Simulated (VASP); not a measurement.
```xyz
1
Lattice="-2.9773 2.9891 3.1341 2.9773 -2.9891 3.1341 2.9773 2.9891 -3.1341" Properties=species:S:1:pos:R:3 pbc="T T T"
Cs     0.0000     0.0000     0.0000
```

The base run (VASP): PBE GGA, plane waves, VASP's PBE PAW potentials (set 64). Numerical set-up: 400 eV cut-off, 8×8×8 Γ-centred mesh, first-order Methfessel-Paxton smearing of 0.10 eV, potentials Cs_sv.

The charge-density mixing is varied, with three tags set together in each row; the base run leaves them at their defaults. ΔE counts from the base run. The base run took about 20 core-seconds. Costs are core time on shared hosts, one run each; read them as rough ratios.

```csv
setting,cost over the base run,electronic steps,ΔE (meV/atom)
base run,reference,10,0.0
"AMIX = 1.0, BMIX = 3.0, IMIX = 4",within a factor of 2,11,0.0
"AMIX = 1.0, BMIX = 1.0, IMIX = 1",within a factor of 2,10,0.0
"AMIX = 0.6, BMIX = 3.0, IMIX = 4",within a factor of 2,12,0.0
"AMIX = 0.1, BMIX = 1.0, IMIX = 1",about 3 times,47,0.0
"AMIX = 0.2, BMIX = 3.0, IMIX = 1",about 4 times,54,0.0
```

Left out are runs that failed, have no time on record or changed the cell.

The compound is Cs in the bcc structure. The cell was not relaxed at this level, it is distorted from the ideal structure.
